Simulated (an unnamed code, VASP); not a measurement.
# Si7N4O8 (silicon oxynitride glass): VASP beside the unnamed code, part 2 of 2

One calculation is typed for both programs; each brings its own data sets. How far apart do they land? Of the first pair: The structure shown is the start of the unnamed-code relaxation below; VASP solves that cell, so the two are compared at the walk's first step.

VASP 6.6.1 and the unnamed code.

So far. Step 3 (VASP: single point, PBE, start cell, pair 1): The run ends at a pressure of 3.32 GPa, with forces up to 3.4 eV/Å.

### 4. Side by side

Known differences besides the potentials themselves: the cutoff is 420 eV in the unnamed code and 520 eV in VASP (PREC = Accurate, projectors in real space). Total energies have different zeros and are not compared.

Forces on 10 of the 38 atoms, those with the largest forces and the largest differences (eV/Å; atoms numbered as in POSCAR):

| atom | unnamed code x, y, z | VASP x, y, z |
| --- | --- | --- |
| Si2 | 1.778, -1.170, 2.479 | 1.797, -1.181, 2.482 |
| Si3 | 0.207, 2.007, -1.636 | 0.198, 1.989, -1.670 |
| Si6 | -1.431, 2.530, -0.615 | -1.452, 2.560, -0.641 |
| Si7 | -0.726, 0.256, 3.131 | -0.717, 0.262, 3.135 |
| Si9 | 1.611, -2.583, 0.609 | 1.618, -2.614, 0.591 |
| Si10 | 0.170, 0.395, -3.352 | 0.146, 0.364, -3.333 |
| Si12 | -0.500, 0.132, -1.117 | -0.461, 0.149, -1.140 |
| Si13 | 0.302, 0.117, 0.946 | 0.317, 0.159, 0.961 |
| O20 | -1.208, -0.028, -2.321 | -1.197, -0.023, -2.323 |
| O30 | -0.967, 0.980, 0.900 | -1.008, 1.015, 0.882 |

The forces differ by 16 meV/Å r.m.s., which is 1.5 % of the r.m.s. force of 1.019 eV/Å (both taken over all components).

### 5. The unnamed code: relaxation, PBE

This run makes the geometry at which the two programs are then compared. The cell compared in this pair holds 471.90 Å³, against 479.33 Å³ for the pair before.

The structure compared here is the end of the unnamed-code relaxation.

This is the run of step 2 again, met here at its other cell.

### 6. VASP: single point, PBE, relaxed cell, pair 2

The same cell, functional, mesh and smearing now go to VASP, with its own data sets.

The input, INCAR:

```
SYSTEM = Si7N4O8
PREC = Accurate
ENCUT = 600
EDIFF = 1E-06
NELM = 120
ISMEAR = -1
SIGMA = 0.05
LREAL = Auto
ALGO = Normal
GGA = PE
NBANDS = 124
LORBIT = 11
LWAVE = .FALSE.
LCHARG = .FALSE.
ISIF = 2
LASPH = .TRUE.
GGA_COMPAT = .FALSE.
EFERMI = MIDGAP
KPAR = 4
```

The input, POSCAR:

```
Si7N4O8
1.0
    7.4501407310     -0.0258010389     -0.1897219412
   -0.0258010389      7.9468625509     -0.2560010884
   -0.1897219412     -0.2560010884      7.9838484418
Si O N
14 16 8
Direct
    0.6390592452      0.4241089943      0.0520442737
    0.7614279046      0.6654034274      0.2681715899
    0.7959991030      0.3112688206      0.4234567859
    0.3058717747      0.2821264694      0.2111902442
    0.6734275766      0.6542149149      0.8412388117
    0.1104793538      0.6722920206      0.8450544206
    0.4212025369      0.9312448872      0.3592156528
    0.1699456760      0.6525580819      0.2276886218
    0.9550413744      0.9219872471      0.7848410207
    0.3789515711      0.9330057534      0.7421118708
    0.8800598976      0.9454343369      0.3963158976
    0.1781224406      0.4327198899      0.5385588846
    0.5141621527      0.2809472901      0.6999897443
    0.9272078313      0.1626228874      0.0931175900
    0.8280077259      0.3266611991      0.0288049877
    0.2087143301      0.5748801811      0.6920291126
    0.6551826180      0.2403541270      0.5511112906
    0.4782426790      0.1169564681      0.8091273643
    0.8657715661      0.0207509848      0.9450611098
    0.6845970973      0.6444785480      0.0643038848
    0.4394940105      0.3604134697      0.0843685973
    0.3210534852      0.2931386317      0.5930437246
    0.9090890441      0.9889162693      0.5971578757
    0.9690649670      0.3753902468      0.5448193313
    0.6638977622      0.8488080761      0.3523280196
    0.1295667048      0.5902910363      0.0278405472
    0.1414936056      0.1932810989      0.0957843613
    0.4162501688      0.1196533604      0.2837574456
    0.3356181825      0.7880584336      0.2185359004
    0.5309485860      0.7983374596      0.8099886694
    0.8656071820      0.1301876983      0.2967124418
    0.7120094187      0.4658949652      0.3007118400
    0.5954432296      0.4515871596      0.8275082851
    0.2225942989      0.4660135092      0.3299817490
    0.8841142082      0.7121922232      0.7906633368
    0.3410839405      0.9097870871      0.5381434090
    0.9726449206      0.7584542427      0.3043261106
    0.1776218299      0.8823915031      0.8359261969
```

The input, KPOINTS:

```
Automatic mesh
0
Gamma
2 2 2
0 0 0
```

PAW data sets: Si, O and N (PBE family, release 64).

Command:

```console
> mpirun -np 4 vasp_std
```

Numbers of over 12 decimals in the logs are rounded to 6 here.

Output:

```text
[... set-up lines as in an earlier step ...]
 entering main loop
       N       E                     dE             d eps       ncg     rms          rms(c)
DAV:   1     0.123105923905E+04    0.12311E+04   -0.10638E+05  1984   0.160E+03
DAV:   2    -0.231236584754E+03   -0.14623E+04   -0.14176E+04  2416   0.343E+02
DAV:   3    -0.338196897508E+03   -0.10696E+03   -0.10626E+03  2384   0.979E+01
DAV:   4    -0.340212290700E+03   -0.20154E+01   -0.20068E+01  2416   0.139E+01
[...]
DAV:  15    -0.296978095589E+03   -0.86675E-05   -0.26314E-05  2320   0.173E-02    0.108E-02
DAV:  16    -0.296978100519E+03   -0.49308E-05   -0.63454E-06  2144   0.917E-03    0.326E-03
DAV:  17    -0.296978101135E+03   -0.61552E-06   -0.13109E-06  1648   0.514E-03
   1 F= -.29697810E+03 E0= -.29697810E+03  d E =-.580048E-13
```

OUTCAR, selected parts (step 6):

```text
  Total       -0.8293845     -0.1399648     -0.0958273      0.1567888     -0.6153683     -0.1660396
  in kB       -2.8158741     -0.4751996     -0.3253468      0.5323194     -2.0892598     -0.5637272
  external PRESSURE =      -1.2054735 kB  Pullay stress =       0.0000000 kB

 POSITION                                       TOTAL-FORCE (eV/Angst)
 -----------------------------------------------------------------------------------
      4.74026      3.34052      0.18570        -0.019315      0.011266     -0.033244
      5.60470      5.19957      1.82624        -0.000466     -0.016551     -0.012090
      5.84194      2.34467      3.15011        -0.023189     -0.020804     -0.029053
      2.23144      2.18006      1.55586         0.012109      0.032034     -0.008013
      4.84065      4.96622      6.42108         0.026732     -0.014867      0.000900
      0.64542      5.12343      6.55372        -0.023009      0.023425      0.000311
      3.04584      7.29765      2.54961         0.028715      0.010609      0.000256
      1.20608      5.12312      1.61853        -0.027833     -0.038387      0.033770
      6.94250      7.10134      5.84883         0.008202     -0.016176     -0.013300
      2.65838      7.21471      5.61416        -0.012677     -0.021620      0.037696
      6.45699      7.38907      2.75513         0.037782      0.030897     -0.005369
      1.21370      3.29630      4.15520         0.013780     -0.004525     -0.046751
      3.69053      2.04019      5.41914         0.031746      0.025181      0.028117
      6.88597      1.24458      0.52589        -0.014479     -0.021244      0.016342
[...]
-----------------------------------------------------------------------------------
    total drift:                               -0.000760      0.002774      0.009701

  FREE ENERGIE OF THE ION-ELECTRON SYSTEM (eV)
  ---------------------------------------------------
  free  energy   TOTEN  =      -296.9781011349 eV

  energy  without entropy=     -296.9781011349  energy(sigma->0) =     -296.97810113

[... 1 part as in an earlier step ...]

[... 2 further parts left out ...]
[key lines of the parts left out:]
E-fermi :   5.4108
```

The run ends at a pressure of -0.12 GPa, with forces up to 0.058 eV/Å.

### 7. Side by side

What differs besides the data sets and the points named for the pairs above, as far as they apply: the cutoff is 420 eV in the unnamed code and 600 eV in VASP (PREC = Accurate, projectors in real space); the unnamed code's pressure holds a Pulay correction, VASP's none. Total energies have different zeros and are not compared.

Compared:

| quantity | unnamed code | VASP | difference |
| --- | --- | --- | --- |
| pressure (GPa) | 0.07 | -0.12 | +0.19 |
| gap on the k mesh (eV) | 3.167 | 3.153 | +0.014 |

The largest component of a force difference here is 41 meV/Å. A gap on the mesh is an upper bound, since the band edges may lie between its points.

### 8. Results

```json
{
 "r.m.s. force difference (single point, PBE, start cell, pair 1)": "1.5 % of the r.m.s. force",
 "r.m.s. force difference (single point, PBE, relaxed cell, pair 2)": "15 meV/Å"
}
```

In words: The r.m.s. force difference is 15 meV/Å (single point, PBE, relaxed cell, pair 2), beyond the 12 meV/Å picked in this series as the mark of a large difference. What causes the difference of the single point, PBE, relaxed cell, pair 2 pair stays open here. Such differences can come from data sets, numerical settings and the points named under the comparisons, not from the functional's error against experiment.

[Lines on the potential files, build, host, timing and source positions are cut from VASP's logs without a mark.]

[Logs are printed without paths, hosts, clocks, repeated set-up lines and the standing remarks that a program may print on its own settings, such as how far it seeks lower states.]

[Hosts, paths, dates, database ids (printed as entryN), source tags and the programs' standing remarks are cut or masked in the printed files.]

[VASP runs that did not converge can be left out without a line of their own.]
